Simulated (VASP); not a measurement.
# HfCl4OH2 in VASP: single point with PBE

Aim: the single point of HfCl4OH2 with PBE.

Everything below comes from runs of VASP 6.6.1. Logs are shortened: lines on timing, memory, paths and dates and some standing lists are left out, and cuts for length are marked.

## (1) The cell of the first run

The cell holds a molecule in a box, 8 atoms: a = 12.790 Å, b = 13.590 Å, c = 13.630 Å, α = 90.00°, β = 90.00°, γ = 90.00°.

## (2) Single point, PBE

Input file INCAR:

```
SYSTEM = HfH2Cl4O
  PREC = Accurate
  ENCUT = 520
  EDIFF = 1E-6
  ISMEAR = 0
  SIGMA = 0.01
  LREAL = .FALSE.
  LASPH = .TRUE.
  NELM = 60
  ALGO = Normal
  ISIF = 2
  LWAVE = .FALSE.
  LCHARG = .FALSE.
  GGA = PE
  NBANDS = 33
```

Input file KPOINTS:

```
Automatic mesh
0
G
  1 1 1
  0 0 0
```

Input file POSCAR:

```
HfH2Cl4O
1.0
   12.7900000000      0.0000000000      0.0000000000
    0.0000000000     13.5900000000      0.0000000000
    0.0000000000      0.0000000000     13.6300000000
Hf Cl O H
1 4 1 2
Direct
    0.4660781900      0.5122980100      0.4999288300
    0.4260907000      0.4770927200      0.6697036000
    0.4536763100      0.4621037500      0.3301540700
    0.6480445700      0.5286254600      0.5119170900
    0.3901165000      0.6687718900      0.4879405700
    0.3775183700      0.3679352500      0.4999288300
    0.3518373700      0.3361788100      0.5597065300
    0.3611368300      0.3311258300      0.4401511400
```

Potentials or basis: VASP PAW PBE potentials, release 64 (Hf_pv, Cl, O, H).

Started as:

```
cat potpaw_PBE.64/Hf_pv/POTCAR potpaw_PBE.64/Cl/POTCAR potpaw_PBE.64/O/POTCAR potpaw_PBE.64/H/POTCAR > POTCAR
mpirun -np 1 vasp_gam > vasp.out
```

OUTCAR:

```text
SYSTEM = HfH2Cl4O
   PREC = Accurate
   ENCUT = 520
   EDIFF = 1E-6
   ISMEAR = 0
   LREAL = .FALSE.
   LASPH = .TRUE.
   NELM = 60
   ISIF = 2
   GGA = PE

 ion  position               nearest neighbor table
   1  0.466  0.512  0.500-   6 2.27   4 2.34   5 2.34   3 2.42   2 2.42
   2  0.426  0.477  0.670-   1 2.42
   3  0.454  0.462  0.330-   1 2.42
   4  0.648  0.529  0.512-   1 2.34
   5  0.390  0.669  0.488-   1 2.34
   6  0.378  0.368  0.500-   8 0.98   7 0.98   1 2.27
   7  0.352  0.336  0.560-   6 0.98
   8  0.361  0.331  0.440-   6 0.98

  LATTYP: Found a simple orthorhombic cell.
 ALAT       =    12.7900000000
 B/A-ratio  =     1.0625488663
 C/A-ratio  =     1.0656763096

  Lattice vectors:

 A1 = (  12.7900000000,   0.0000000000,   0.0000000000)
 A2 = (   0.0000000000,  13.5900000000,   0.0000000000)
 A3 = (   0.0000000000,   0.0000000000,  13.6300000000)

Analysis of symmetry for initial positions (statically):
=====================================================================
 Subroutine PRICEL returns:
 Original cell was already a primitive cell.

 Routine SETGRP: Setting up the symmetry group for a
 simple orthorhombic supercell.

 Subroutine GETGRP returns: Found  1 space group operations
 (whereof  1 operations were pure point group operations)
 out of a pool of  8 trial point group operations.

The static configuration has the point symmetry C_1 .

Analysis of symmetry for dynamics (positions and initial velocities):
=====================================================================
 Subroutine PRICEL returns:
 Original cell was already a primitive cell.

 Routine SETGRP: Setting up the symmetry group for a
 simple orthorhombic supercell.

 Subroutine GETGRP returns: Found  1 space group operations
 (whereof  1 operations were pure point group operations)
 out of a pool of  8 trial point group operations.

The dynamic configuration has the point symmetry C_1 .

 Subroutine INISYM returns: Found  1 space group operations
 (whereof  1 operations are pure point group operations),
 and found     1 'primitive' translations

----------------------------------------------------------------------------------------

                                     Primitive cell

  volume of cell :    2369.1134

  direct lattice vectors                    reciprocal lattice vectors
    12.790000000  0.000000000  0.000000000     0.078186083  0.000000000  0.000000000
     0.000000000 13.590000000  0.000000000     0.000000000  0.073583517  0.000000000
     0.000000000  0.000000000 13.630000000     0.000000000  0.000000000  0.073367572

  length of vectors
    12.790000000 13.590000000 13.630000000     0.078186083  0.073583517  0.073367572

  position of ions in fractional coordinates (direct lattice)
     0.466078190  0.512298010  0.499928830
     0.426090700  0.477092720  0.669703600
     0.453676310  0.462103750  0.330154070
     0.648044570  0.528625460  0.511917090
     0.390116500  0.668771890  0.487940570
     0.377518370  0.367935250  0.499928830
     0.351837370  0.336178810  0.559706530
     0.361136830  0.331125830  0.440151140

  ion indices of the primitive-cell ions
   primitive index   ion index
                 1           1
                 2           2
                 3           3
                 4           4
                 5           5
                 6           6
                 7           7
                 8           8

----------------------------------------------------------------------------------------

 KPOINTS: Automatic mesh

Automatic generation of k-mesh.
 Grid dimensions read from file:
 generate k-points for:    1    1    1

 Generating k-lattice:

  Cartesian coordinates                     Fractional coordinates (reciprocal lattice)
     0.078186083  0.000000000  0.000000000     1.000000000  0.000000000  0.000000000
     0.000000000  0.073583517  0.000000000     0.000000000  1.000000000  0.000000000
     0.000000000  0.000000000  0.073367572     0.000000000  0.000000000  1.000000000

  Length of vectors
     0.078186083  0.073583517  0.073367572

  Shift w.r.t. Gamma in fractional coordinates (k-lattice)
     0.000000000  0.000000000  0.000000000

 Subroutine IBZKPT returns following result:
 ===========================================

 Found      1 irreducible k-points:

 Following reciprocal coordinates:
            Coordinates               Weight
  0.000000  0.000000  0.000000      1.000000
   k-points           NKPTS =      1   k-points in BZ     NKDIM =      1   number of bands    NBANDS=     33
   number of dos      NEDOS =    301   number of ions     NIONS =      8
   total plane-waves  NPLWV = ******
   dimension x,y,z NGX =    96 NGY =  108 NGZ =  108
   dimension x,y,z NGXF=   192 NGYF=  216 NGZF=  216
   ions per type =               1   4   1   2
   NGX,Y,Z   is equivalent  to a cutoff of  12.48, 13.21, 13.17 a.u.
   NGXF,Y,Z  is equivalent  to a cutoff of  24.96, 26.42, 26.35 a.u.
 SYSTEM =  HfH2Cl4O
   PREC   = accura    normal or accurate (medium, high low for compatibility)
   ISTART =      0    job   : 0-new  1-cont  2-samecut
   ICHARG =      2    charge: 1-file 2-atom 10-const
   ISPIN  =      1    spin polarized calculation?
   LNONCOLLINEAR =      F non collinear calculations
   LSORBIT =      F    spin-orbit coupling
   LASPH  =      T    aspherical Exc in radial PAW
   ENCUT  =  520.0 eV  38.22 Ry    6.18 a.u.  23.78 25.27 25.34*2*pi/ulx,y,z
   NELM   =     60;   NELMIN=  2; NELMDL= -5     # of ELM steps
   EDIFF  = 0.1E-05   stopping-criterion for ELM
   LREAL  =      F    real-space projection
   EDIFFG = 0.1E-04   stopping-criterion for IOM
   NSW    =      0    number of steps for IOM
   IBRION =     -1    ionic relax: 0-MD 1-quasi-New 2-CG
   NFREE  =      0    steps in history (QN), initial steepest desc. (CG)
   ISIF   =      2    stress and relaxation
   ISYM   =      2    0-nonsym 1-usesym 2-fastsym
   POTIM  = 0.5000    time-step for ionic-motion
   TEBEG  =    0.0;   TEEND  =   0.0 temperature during run
   PSTRESS=    0.0 pullay stress
   NELECT =      46.0000    total number of electrons
   NUPDOWN=      -1.0000    fix difference up-down
   EMIN   =  10.00;   EMAX   =-10.00  energy-range for DOS
   EFERMI =   0.00;   METHOD = LEGACY
   ISMEAR =     0;   SIGMA  =   0.01  broadening in eV -4-tet -1-fermi 0-gaus
   EFERMI_NEDOS =   21; number of points for ismear=-14 and -15
   IALGO  =     38    algorithm
   IMIX   =      4    mixing-type and parameters
     AMIX     =   0.40;   BMIX     =  1.00
     AMIX_MAG =   1.60;   BMIX_MAG =  1.00
  volume/ion in A,a.u.               =     296.14      1998.45
  Fermi-wavevector in a.u.,A,eV,Ry     =   0.440013  0.831504  2.634243  0.193611
  Thomas-Fermi vector in A             =   1.414447
   LORBIT       =      0    0 simple, 1 ext, 2 COOP (PROOUT), +10 PAW based schemes
   GGA     = PE    functional components
   LHFCALC =     F    Hartree Fock is set to
   AEXX    =    0.0000 exact exchange contribution
   IVDW    =     0    specifies the selected vdW correction
   LEPSILON=     F    determine dielectric tensor
   LRPA    =     F    only Hartree local field effects (RPA)
 non-spin polarized calculation
 Gauss-broadening in eV      SIGMA  =   0.01
  energy-cutoff  :      520.00
  volume of cell :     2369.11
 maximum number of plane-waves:     31896
 NGX is ok and might be reduce to    96
   NGX = 47   NGY = 51   NGZ = 51

 number of electron      46.0000002 magnetization

 Free energy of the ion-electron system (eV)
  ---------------------------------------------------
  ext. energy  EPLUGINS =         0.00000000
  ---------------------------------------------------
  free energy    TOTEN  =       -40.83797428 eV

  energy without entropy =      -40.83797428  energy(sigma->0) =      -40.83797428

 E-fermi :  -7.0228     XC(G=0):  -0.9937

 val. band max:       -7.1527561657   @ k =   0.0000   0.0000   0.0000
 cond. band min:      -2.2714535127   @ k =   0.0000   0.0000   0.0000
 fundamental gap:      4.8813026530
 Fermi energy:        -7.0227977196

 k-point     1 :       0.0000    0.0000    0.0000
  band No.  band energies     occupation
      1     -36.7188      2.00000
      2     -36.6919      2.00000
      3     -36.5726      2.00000
      4     -27.4494      2.00000
      5     -19.9006      2.00000
      6     -19.7088      2.00000
[... 25 lines left out ...]
     32       0.6323      0.00000
     33       0.6699      0.00000

------------------------ aborting loop because EDIFF is reached ----------------------------------------

  FORCE on cell =-STRESS in cart. coord.  units (eV):
  Direction    XX          YY          ZZ          XY          YZ          ZX
  --------------------------------------------------------------------------------------
  -------------------------------------------------------------------------------------
  Total       -1.6872003     -1.6989716     -1.8882040      0.0065582     -0.0191107      0.0326475
  in kB       -1.1410150     -1.1489757     -1.2769493      0.0044352     -0.0129242      0.0220788
  external PRESSURE =      -1.1889800 kB  Pullay stress =       0.0000000 kB

 VOLUME and BASIS-vectors are now :
 -----------------------------------------------------------------------------
  energy-cutoff  :      520.00
  volume of cell :     2369.11
      direct lattice vectors                 reciprocal lattice vectors
    12.790000000  0.000000000  0.000000000     0.078186083  0.000000000  0.000000000
     0.000000000 13.590000000  0.000000000     0.000000000  0.073583517  0.000000000
     0.000000000  0.000000000 13.630000000     0.000000000  0.000000000  0.073367572

 POSITION                                       TOTAL-FORCE (eV/Angst)
 -----------------------------------------------------------------------------------
      5.96114      6.96213      6.81403         0.030898      0.046324      0.000909
      5.44970      6.48369      9.12806         0.102571      0.109287     -0.336753
      5.80252      6.27999      4.50000         0.044097      0.143055      0.336272
      8.28849      7.18402      6.97743        -0.494408     -0.036585     -0.031116
      4.98959      9.08861      6.65063         0.214189     -0.439313      0.030644
      4.82846      5.00024      6.81403        -0.037533     -0.067557      0.000059
      4.50000      4.56867      7.62880         0.077821      0.117969     -0.138587
      4.61894      4.50000      5.99926         0.062365      0.126820      0.138571
 -----------------------------------------------------------------------------------
    total drift:                                0.000198     -0.000079     -0.000119

  FREE ENERGIE OF THE ION-ELECTRON SYSTEM (eV)
  ---------------------------------------------------
  free  energy   TOTEN  =       -40.8379742826 eV

  energy  without entropy=      -40.8379742826  energy(sigma->0) =      -40.83797428
```

Wall time 6.5 min (1 thread of Intel Xeon Platinum 8259CL at 2.50GHz (Skylake/Cascade Lake), shared host); peak memory 1.7 GiB.

What came out:

```yaml
Free_energy: -40.8380 eV
Largest_force: 0.497 eV/Å
Gap_between_the_frontier_levels: 4.88 eV
```

Forces in eV/Å, atoms in the order of the input:
```
Hf   0.031  0.046  0.001
Cl   0.103  0.109 -0.337
Cl   0.044  0.143  0.336
Cl  -0.494 -0.037 -0.031
Cl   0.214 -0.439  0.031
O   -0.038 -0.068  0.000
H    0.078  0.118 -0.139
H    0.062  0.127  0.139
```

Caveat: spin-orbit coupling is left out, which moves the levels of the heavy elements.
